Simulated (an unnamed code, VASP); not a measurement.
# InH2O2: VASP beside the unnamed code

Aim: how closely do two programs agree when they are given the same cell, functional and k mesh? The two relaxations start from unlike cells of this crystal (the structure described is the unnamed code's start), so only their ends are compared.

Program: the unnamed code. Level of theory: plane waves, with VASP 6.6.1 beside it; PBE. Results are calculated unless marked as measured.

**1. Set-up**

The structure is trigonal, space group P-3m1 (No. 164). Conventional cell: a = 3.562 Å, b = 3.562 Å, c = 4.805 Å, α = 90.00°, β = 90.00°, γ = 120.00°. Nearest to In lie 6 O at 2.34 Å. Nearest to O lie 1 H at 1.02 Å and 3 In at 2.34 Å. Nearest to H lie 1 O at 1.02 Å. Farther neighbours and most contacts between anions are not listed.

**2. The unnamed code: relaxation of cell and atoms, PBE**

The unnamed code runs on its PAW soft_1 files.

The relaxed volume is the usual yardstick between codes: in a stiff, nearly cubic crystal its relative difference is about their pressure difference at one cell divided by the bulk modulus.

Input file input.yaml:

```yaml
crystal:
  lattice:
    - [3.562, 0.0, 0.0]
    - [-1.781, 3.084782488, 0.0]
    - [0.0, 0.0, 4.805]
  atoms:
    - { symbol: In, position: [0.0, 0.0, 0.0] }
    - { symbol: O, position: [0.666666667, 0.333333333, 0.7681] }
    - { symbol: O, position: [0.333333333, 0.666666667, 0.2319] }
    - { symbol: H, position: [0.666666667, 0.333333333, 0.5549] }
    - { symbol: H, position: [0.333333333, 0.666666667, 0.4451] }
kpoints:
  mp_grid: { grid: [9, 9, 6] }
scf:
  occupations: { method: fermi_dirac, width: 0.05 }
hamiltonian:
  xc: pbe
  pseudopotentials: { kind: paw, paw: { folder: soft_1 } }
relax:
  f_tol: 0.015
  max_steps: 70
  cell: {}
output:
  forces: true
  stress: true
```

Command:

```sh
> dft run input.yaml --threads 4 --pin off --max-ram 10240MiB --backend cpu --events-out ev --progress --plain --runs-dir out
```

Numbers of over 12 decimals in the logs are rounded to 6 here.

Output:

```text
Engine: dft, aarch64-unknown-linux-gnu
Pseudopotentials: kind: paw
Pseudopotential: In, paw, valence charge 13, recommended cutoff 420 eV (normal), soft_1/In.paw
Pseudopotential: O, paw, valence charge 6, recommended cutoff 420 eV (normal), soft_1/O.paw
Pseudopotential: H, paw, valence charge 1, recommended cutoff 420 eV (normal), soft_1/H.paw
Functional definition: PBE
  parameter kappa = 0.804
  parameter beta = 0.066725
  exchange = pbe_x(kappa = kappa, mu = beta*pi^2/3)
  correlation = pbe_c(beta = beta)
Crystal: 5 atoms, lattice volume = 52.797 Å³
Basis set: ecut = 420 eV, 995 PW (Γ), exchange–correlation on 48×48×72 points (8 copies of the dense FFT grid, shifted against one another)
Bands: 19, of which v1, the nominal top of the filled ones, is band 14 counted from 1 (13 counted from 0)
Symmetry: 12 space group operations
Space group: P-3m1 (ITA 164), of the structure as read, at distance tolerance 3.8e-5 Å
k-points: 62 of 486
Non-local potential: In, projectors of the file, l = 0: 2, l = 1: 2, l = 2: 2, l = 3: 1
Non-local potential: O, projectors of the file, l = 0: 2, l = 1: 2, l = 2: 1
Non-local potential: H, projectors of the file, l = 0: 2, l = 1: 1
PAW form: soft (Blöchl's): semilocal exchange-correlation on the pseudo side does not see the compensation charge
PAW one-centre angular grid: In, 590 points (default); XC on 64 Gauss nodes
PAW one-centre angular grid: O, 110 points (default); XC on 64 Gauss nodes
PAW one-centre angular grid: H, 110 points (default); XC on 64 Gauss nodes
Initial density: superposition of atomic densities (chi_scale 0.1, normalization cell, long waves kept (reshape's long-wave potential 0.09 eV rms))
Initial wavefunctions: pseudopotential atomic-orbital guess
Functional: x = pbe(κ = 0.804, μ = 0.219515), c = pbe(β = 0.066725)
SCF iter   1: F=—  HF=-6765.009084 eV  |F-HF|=—  |Δ(HF+E_count)|=         —  Δρ=7.17e-2  dr2=3.13e0  ethr=3.10e-3  ⟨swp⟩=5.5  Hψ=5882  notcnv=0
preconditioner: auto → Kerker (q_TF=auto, 2.440 Å⁻¹)  [metal: Δε(μ)=0.038 eV  Ē_g=17.764 eV  σ=0.050 eV  W_gap=0.19  n_scr=20 (ndim 8)  ℏωp=26.6 eV  f_vac=0.000  D(μ)=1.08/eV (n_scr^D=2)]
SCF iter   2: F=—  HF=-6764.392184 eV  |F-HF|=—  |Δ(HF+E_count)|=   6.17e-1  Δρ=3.92e-2  dr2=1.28e0  ethr=3.10e-3  ⟨swp⟩=2.0  Hψ=2672  notcnv=0  defer=56
SCF iter   3: F=—  HF=-6763.994464 eV  |F-HF|=—  |Δ(HF+E_count)|=   3.98e-1  Δρ=9.11e-3  dr2=1.45e-1  ethr=3.10e-3  ⟨swp⟩=2.8  Hψ=2080  notcnv=0  defer=56
SCF iter   4: F=—  HF=-6763.964274 eV  |F-HF|=—  |Δ(HF+E_count)|=   3.02e-2  Δρ=3.64e-3  dr2=1.47e-2  ethr=5.38e-4  ⟨swp⟩=3.0  Hψ=1974  notcnv=0  defer=56
SCF iter   5: F=—  HF=-6763.965493 eV  |F-HF|=—  |Δ(HF+E_count)|=   1.22e-3  Δρ=8.64e-4  dr2=8.27e-4  ethr=5.44e-5  ⟨swp⟩=2.1  Hψ=1868  notcnv=0  defer=56
SCF iter   6: F=—  HF=-6763.965919 eV  |F-HF|=—  |Δ(HF+E_count)|=   4.26e-4  Δρ=2.77e-4  dr2=6.73e-5  ethr=3.06e-6  ⟨swp⟩=2.0  Hψ=1620  notcnv=0  defer=55
SCF iter   7: F=—  HF=-6763.965999 eV  |F-HF|=—  |Δ(HF+E_count)|=   8.06e-5  Δρ=7.81e-5  dr2=4.76e-6  ethr=2.49e-7  ⟨swp⟩=2.2  Hψ=1655  notcnv=0  defer=53
SCF iter   8: F=—  HF=-6763.966004 eV  |F-HF|=—  |Δ(HF+E_count)|=   4.76e-6  Δρ=2.02e-5  dr2=2.45e-7  ethr=1.76e-8  ⟨swp⟩=2.1  Hψ=1589  notcnv=0  defer=53
SCF iter   9: F=-6763.966004 eV  HF=-6763.966004 eV  |F-HF|=2.15e-8  |Δ(HF+E_count)|=   1.95e-7  Δρ=4.95e-6  dr2=1.34e-8  ethr=3.70e-10  ⟨swp⟩=4.7  Hψ=3922  notcnv=0
SCF 1 converged in 9 iterations: F = -6763.966004 eV  dr2 = 1.34e-8
  greatest PAW one-centre occupation: 0.989 electrons in one spin orbital (limit 2), on the In atom at site 0 (counted from 0), in its partial waves of l = 2
relax step   1: F+E_penalty+E_count = -6763.96600443 eV  Δ(F+E_penalty+E_count) = +0.000e0 eV  max|allowed force component| = 1.775e0 eV/Å  Δτ_max = 0.0000 Å  P = +4.824 GPa  Ω = 52.797 Å³  (9 SCF iters, dr2 threshold 1.00e-7 eV, accepted)
[...]
relax step   9: F+E_penalty+E_count = -6764.19499159 eV  Δ(F+E_penalty+E_count) = -5.030e-3 eV  max|allowed force component| = 3.366e-3 eV/Å  Δτ_max = 0.0000 Å  P = +0.058 GPa  Ω = 61.849 Å³  stress off target by 8.77e-2 GPa  SCF on the basis re-selected at this cell (its energy is not comparable with the rows above)  (6 SCF iters)
[...]
relax step  10: F+E_penalty+E_count = -6764.19457217 eV  Δ(F+E_penalty+E_count) = +4.194e-4 eV  max|allowed force component| = 1.843e-3 eV/Å  Δτ_max = 0.0104 Å  P = +0.010 GPa  Ω = 62.175 Å³  energy of the carried Pulay correction = -5.928e-4 eV  (6 SCF iters, dr2 threshold 1.92e-8 eV, accepted)
[...]
relax step  11: F+E_penalty+E_count = -6764.19417176 eV  Δ(F+E_penalty+E_count) = +4.004e-4 eV  max|allowed force component| = 1.727e-3 eV/Å  Δτ_max = 0.0086 Å  P = +0.002 GPa  Ω = 62.413 Å³  energy of the carried Pulay correction = -1.037e-3 eV  (8 SCF iters, accepted)
[...]
relax step  12: F+E_penalty+E_count = -6764.19528668 eV  Δ(F+E_penalty+E_count) = -1.115e-3 eV  max|allowed force component| = 1.255e-3 eV/Å  Δτ_max = 0.0000 Å  P = +0.006 GPa  Ω = 62.413 Å³  stress off target by 3.58e-2 GPa  SCF on the basis re-selected at this cell (its energy is not comparable with the rows above)  (6 SCF iters)
basis re-selected at this cell: Δ(F+E_penalty+E_count) = -1.115e-3 eV, ΔP = +0.004 GPa vs the last step (what re-selecting the basis moved, of the pressure what is left beyond the Pulay correction that the steps carried, after the strain that the cell walked since its last selection, with what the two solves' SCF thresholds leave and, on support functions, any second-order correction that the steps lacked; it is no m [...]
SCF converged after 6 iterations
Free energy (F): -6764.195287 eV
Harris-Foulkes:  -6764.195287 eV  (|F-HF|=5.46e-12)
Internal energy: -6764.185169 eV  (E = F + TS)
E sigma→0 (E₀):  -6764.190228 eV
Entropy (-TS):   -0.010118 eV (-2.024 meV/atom)
Fermi energy:    6.494590 eV
--- Per-component energies (eV) ---
  E_band       = -140.123302
  E_kinetic    = 579.219630
  E_local      = -2287.548664  (includes V_loc(G=0)·N_el)
  E_nonlocal   = 434.222786
  E_hartree    = 895.230590
  E_xc         = -302.124015
  E_vxc        = -292.499228  (∫ρ·V_xc dr)
  E_paw        = -4535.347328  (= ΣΔE_a)
  E_vpaw       = -363.978639  (= ΣTr[D̂ρ^β])
  E_aug_tail   = -0.000385  (compensation charges beyond the density's cutoff)
  E_ewald      = -1547.837785
  E_smearing   = -0.010118  (= −TS)
  E_closure    = -0.000000  (closes the sum)
  Σ components = -6764.195287   (vs F -6764.195287, Δ=0.00e0)
--- Forces (eV/Å), atoms counted from 1 ---
  atom   1  In     0.00000000     0.00000000     0.00000000
  atom   2  O      0.00000000    -0.00000000     0.00125543
  atom   3  O     -0.00000000     0.00000000    -0.00125543
  atom   4  H      0.00000000    -0.00000000    -0.00106624
  atom   5  H     -0.00000000     0.00000000     0.00106624
  max |Σ_I F_I| component: 2.60e-18 eV/Å
--- Stress (GPa, compression-positive) ---
       -0.008883       0.000000       0.000000
       -0.000000      -0.008883      -0.000000
       -0.000000      -0.000000       0.035811
  P = ⅓ Tr σ = 0.0060 GPa (0.060 kbar)
--- Relaxed structure (9 steps of the walk, 9 accepted, 3 SCFs on fresh bases) ---
  F+E_penalty+E_count = -6764.19528668 eV   max|allowed force component| = 1.255e-3 eV/Å   (the final SCF, on the basis selected at the relaxed cell)
  cell:  # Å, volume = 62.4129 Å³
    - [3.744809, 0, 0]
    - [-1.872404, 3.243100, 0]
    - [0, 0, 5.139069]
  atoms:
    - { symbol: In, position: [0, 0, -6.317931494192326e-19] }
    - { symbol: O, position: [0.666667, 0.333333, 0.788185] }
    - { symbol: O, position: [0.333333, 0.666667, 0.211815] }
    - { symbol: H, position: [0.666667, 0.333333, 0.597092] }
    - { symbol: H, position: [0.333333, 0.666667, 0.402908] }
```

Run time: 8.9 s. Hardware: 4 threads of Arm Neoverse V2, shared host; peak memory 0.4 GiB.

The column dr2 measures how far the density is from self-consistency, as an energy; F and HF (Harris–Foulkes) agree once it is small.

**3. VASP: relaxation of cell and atoms, PBE**

Its own start cell and the same functional, mesh and smearing now go to VASP, with its own data sets.

Lines of VASP's logs that name or quote its potential files are left out.

Input file INCAR:

```
SYSTEM = InH2O2
PREC = Accurate
ENCUT = 600
EDIFF = 1E-07
NELM = 120
ISMEAR = -1
SIGMA = 0.05
LREAL = .FALSE.
ALGO = Normal
GGA = PE
NBANDS = 19
LORBIT = 11
LWAVE = .FALSE.
LCHARG = .FALSE.
ISIF = 3
IBRION = 2
NSW = 80
EDIFFG = -0.005
LASPH = .TRUE.
GGA_COMPAT = .FALSE.
NELMIN = 4
KPAR = 2
```

Input file POSCAR:

```
InH2O2
1.0
    3.7402286051      0.0000000000      0.0000000000
   -1.8701143025      3.2391324252      0.0000000000
    0.0000000000      0.0000000000      5.0641165561
In O H
1 2 2
Direct
    0.0000000000      0.0000000000      0.0000000000
    0.6666666667      0.3333333333      0.7839640231
    0.3333333333      0.6666666667      0.2160359769
    0.6666666667      0.3333333333      0.5896007174
    0.3333333333      0.6666666667      0.4103992826
```

Input file KPOINTS:

```
Automatic mesh
0
Gamma
9 9 6
0 0 0
```

Potentials, in the order of the species: In_d, O and H (PBE family, release 64).

Command:

```sh
> mpirun -np 2 vasp_std
```

Output:

```text
[banner, memory and clock lines left out]
running    2 mpi-ranks, on    1 nodes
 distrk:  each k-point on    1 cores,    2 groups
 distr:  one band on    1 cores,    1 groups

 POSCAR found type information on POSCAR InO H
 POSCAR found :  3 types and       5 ions
 LDA part: xc-table for (Slater+PW92), standard interpolation
 POSCAR, INCAR and KPOINTS ok, starting setup
 FFT: planning ... GRIDC
 FFT: planning ... GRID_SOFT
 FFT: planning ... GRID
 WAVECAR not read
 entering main loop
       N       E                     dE             d eps       ncg     rms          rms(c)
DAV:   1     0.267181299199E+03    0.26718E+03   -0.14181E+04  2362   0.177E+03
DAV:   2     0.514989209404E+01   -0.26203E+03   -0.24876E+03  2653   0.441E+02
DAV:   3    -0.262590604709E+02   -0.31409E+02   -0.30921E+02  2708   0.150E+02
DAV:   4    -0.274878174282E+02   -0.12288E+01   -0.12232E+01  2856   0.303E+01
DAV:   5    -0.275297827838E+02   -0.41965E-01   -0.41949E-01  2949   0.559E+00    0.114E+01
DAV:   6    -0.240027143182E+02    0.35271E+01   -0.19329E+01  3514   0.406E+01    0.613E+00
DAV:   7    -0.239414275287E+02    0.61287E-01   -0.72875E-01  2422   0.740E+00    0.243E+00
DAV:   8    -0.239053094346E+02    0.36118E-01   -0.78811E-02  2811   0.266E+00    0.931E-01
DAV:   9    -0.238978126969E+02    0.74967E-02   -0.24309E-02  3297   0.126E+00    0.130E-01
DAV:  10    -0.238985162975E+02   -0.70360E-03   -0.26810E-03  2941   0.478E-01    0.884E-02
DAV:  11    -0.238985587649E+02   -0.42467E-04   -0.43092E-04  2760   0.157E-01    0.339E-02
DAV:  12    -0.238985776089E+02   -0.18844E-04   -0.41847E-05  2590   0.446E-02    0.133E-02
DAV:  13    -0.238985785078E+02   -0.89894E-06   -0.57395E-06  2926   0.225E-02    0.503E-03
DAV:  14    -0.238985787351E+02   -0.22729E-06   -0.11463E-06  2614   0.103E-02    0.669E-04
DAV:  15    -0.238985787380E+02   -0.28576E-08   -0.98089E-08  2311   0.234E-03
   1 F= -.23898579E+02 E0= -.23893608E+02  d E =-.238986E+02
[...]
2 F= -.23898588E+02 E0= -.23893617E+02  d E =-.923130E-05
[...]
3 F= -.23898588E+02 E0= -.23893618E+02  d E =-.969132E-05
[...]
4 F= -.23898592E+02 E0= -.23893622E+02  d E =-.364593E-05
 trial-energy change:   -0.000004  1 .order   -0.000003   -0.000004   -0.000002
 step:   0.3393(harm=  0.3393)  dis= 0.00032  next Energy=   -23.898593 (dE=-0.505E-05)
 bond charge predicted
       N       E                     dE             d eps       ncg     rms          rms(c)
DAV:   1    -0.238986126142E+02   -0.20639E-04   -0.51619E-04  3074   0.306E-01    0.302E-02
DAV:   2    -0.238985950714E+02    0.17543E-04   -0.68759E-05  2729   0.831E-02    0.766E-03
DAV:   3    -0.238985936003E+02    0.14711E-05   -0.44703E-06  3083   0.384E-02    0.311E-03
DAV:   4    -0.238985936606E+02   -0.60281E-07   -0.76112E-07  2601   0.157E-02
   5 F= -.23898594E+02 E0= -.23893624E+02  d E =-.523130E-05
 curvature:  -0.60 expect dE=-0.343E-05 dE for cont linesearch -0.946E-08
 trial: gam= 0.14353 g(F)=  0.315E-05 g(S)=  0.260E-05 ort =-0.129E-05 (trialstep = 0.186E+00)
 search vector abs. value=  0.754E-05
 reached required accuracy - stopping structural energy minimisation
```

From OUTCAR (step 3):

```text
ion  position               nearest neighbor table
   1  0.000  0.000  0.000-   3 2.42   2 2.42   3 2.42   2 2.42   2 2.42   3 2.42
   2  0.667  0.333  0.784-   4 0.98   1 2.42   1 2.42   1 2.42
   3  0.333  0.667  0.216-   5 0.98   1 2.42   1 2.42   1 2.42
   4  0.667  0.333  0.590-   2 0.98
   5  0.333  0.667  0.410-   3 0.98

  LATTYP: Found a hexagonal cell.
 ALAT       =     3.7402286051
 C/A-ratio  =     1.3539591000

 Subroutine GETGRP returns: Found 12 space group operations
 (whereof 12 operations were pure point group operations)

The static configuration has the point symmetry D_3d.

 Found     62 irreducible k-points:

   k-points           NKPTS =     62   k-points in BZ     NKDIM =     62   number of bands    NBANDS=     19

   dimension x,y,z NGX =    30 NGY =   30 NGZ =   40
   dimension x,y,z NGXF=    60 NGYF=   60 NGZF=   80

   ENCUT  =  600.0 eV  44.10 Ry    6.64 a.u.   7.47  7.47 10.11*2*pi/ulx,y,z

   NELECT =      27.0000    total number of electrons

 k-points in reciprocal lattice and weights: Automatic mesh
   0.00000000  0.00000000  0.00000000       0.002
   0.11111111  0.00000000  0.00000000       0.012
   0.22222222  0.00000000  0.00000000       0.012
   0.33333333 -0.00000000  0.00000000       0.012
   0.44444444  0.00000000  0.00000000       0.012
   0.11111111  0.11111111  0.00000000       0.012
   0.22222222  0.11111111  0.00000000       0.025
   0.33333333  0.11111111  0.00000000       0.025
   0.44444444  0.11111111  0.00000000       0.012
[...]
0.33333333  0.22222222  0.50000000       0.025
   0.33333333  0.33333333  0.50000000       0.004

 average (electrostatic) potential at core
       1 -97.4741       2 -72.7181       3 -72.7181       4 -36.8114       5 -36.8114

 E-fermi :   4.6329

 k-point     1 :       0.0000    0.0000    0.0000
  band No.  band energies     occupation
    ...
     10       0.0772      2.00000
     11       0.0772      2.00000
     12       0.1784      2.00000
     13       0.1784      2.00000
     14       1.3122      2.00000
     15       6.2783      0.00000
     16       8.4961      0.00000
     17      11.2710      0.00000
     18      11.2710      0.00000
     19      13.7300      0.00000

 k-point     2 :       0.1111    0.0000    0.0000
  band No.  band energies     occupation
    ...
     10      -0.5969      2.00000
     11      -0.1473      2.00000
     12       0.0510      2.00000
     13       0.3265      2.00000
     14       2.0357      2.00000
     15       6.6037      0.00000
     16       8.2621      0.00000
     17      10.8697      0.00000
     18      11.3876      0.00000
     19      12.9084      0.00000

 k-point     3 :       0.2222    0.0000    0.0000
  band No.  band energies     occupation
    ...
     10      -1.4600      2.00000
     11      -0.4518      2.00000
     12      -0.3461      2.00000
     13       0.4422      2.00000
     14       3.1713      2.00000
     15       7.3132      0.00000
     16       7.7759      0.00000
     17      10.2918      0.00000
     18      11.6525      0.00000
     19      11.6919      0.00000

  Total        0.0105798      0.0105798     -0.0067555      0.0000000     -0.0000000      0.0000000
  in kB        0.2766539      0.2766538     -0.1766507      0.0000000     -0.0000000      0.0000000
  external PRESSURE =       0.1255523 kB  Pullay stress =       0.0000000 kB

  energy-cutoff  :      600.00
  volume of cell :       61.27
      direct lattice vectors                 reciprocal lattice vectors
     3.738803604 -0.000000000 -0.000000000     0.267465239  0.154421155  0.000000000
    -1.869401802  3.237898339  0.000000000     0.000000000  0.308842309  0.000000000
    -0.000000000 -0.000000000  5.061241739     0.000000000  0.000000000  0.197579972

 POSITION                                       TOTAL-FORCE (eV/Angst)
 -----------------------------------------------------------------------------------
     -0.00000     -0.00000      5.06124        -0.000000     -0.000000      0.000000
      1.86940      1.07930      3.96794         0.000000      0.000000     -0.004355
     -0.00000      2.15860      1.09331        -0.000000     -0.000000      0.004355
      1.86940      1.07930      2.98368         0.000000      0.000000     -0.003705
     -0.00000      2.15860      2.07756        -0.000000     -0.000000      0.003705
 -----------------------------------------------------------------------------------
    total drift:                               -0.000000      0.000000      0.000000

  FREE ENERGIE OF THE ION-ELECTRON SYSTEM (eV)
  ---------------------------------------------------
  free  energy   TOTEN  =       -23.8985936606 eV

  energy  without entropy=      -23.8886537178  energy(sigma->0) =      -23.89362369

 reached required accuracy - stopping structural energy minimisation

 total charge
# of ion       s       p       d       tot
------------------------------------------
    1        0.858   0.358   9.930  11.147
    2        1.584   3.466   0.000   5.050
    3        1.584   3.466   0.000   5.050
    4        0.609   0.117   0.000   0.726
    5        0.609   0.117   0.000   0.726
--------------------------------------------------
tot          5.243   7.524   9.930  22.697

[... 3 further parts left out ...]
```

CONTCAR:

```
InH2O2
   1.00000000000000
     3.7388036043007684   -0.0000000000000220   -0.0000000000000000
    -1.8694018021004222    3.2378983389506724    0.0000000000000000
    -0.0000000000000000   -0.0000000000000000    5.0612417394852685
  In              O               H
     1     2     2
Direct
     0.0000000000000000    0.0000000000000000    1.0000000000000000
     0.6666666667000030    0.3333333332999970    0.7839846476860162
     0.3333333332999970    0.6666666667000030    0.2160153523139838
     0.6666666667000030    0.3333333332999970    0.5895149605320280
     0.3333333332999970    0.6666666667000030    0.4104850394679719
```

**4. Differences**

Known differences besides the potentials themselves: the cutoff is 420 eV in the unnamed code and 600 eV in VASP; the unnamed code adds a Pulay correction to the stress that steers its cell, VASP none. Total energies have different zeros and are not compared.

Both answers:

```csv
quantity,unnamed code,VASP,difference
volume (Å³),62.41,61.27,+1.86 %
"edge a after relaxation, in the typed setting (Å)",3.745,3.739,+0.16 %
"edge c after relaxation, in the typed setting (Å)",5.139,5.061,+1.54 %
```

**5. Outcome**

| Item | Value |
| --- | --- |
| difference in volume (relaxation of cell and atoms, PBE) | 1.9 % |

The difference in volume is 1.9 % (relaxation of cell and atoms, PBE), beyond the 1.2 % picked in this series as the mark of a large difference, as far as the stopping tolerances let one tell. What causes the difference of the relaxation of cell and atoms, PBE pair stays open here. How closely two codes agree says nothing of how well the functional describes the real material.

[Lines on the potential files, build, host, timing and source positions are cut from VASP's logs without a mark.]

[Logs are printed without paths, hosts, clocks, repeated set-up lines and the standing remarks that a program may print on its own settings, such as how far it seeks lower states.]

[Hosts, paths, dates, database ids (printed as entryN), source tags and the programs' standing remarks are cut or masked in the printed files.]

[VASP runs that did not converge can be left out without a line of their own.]
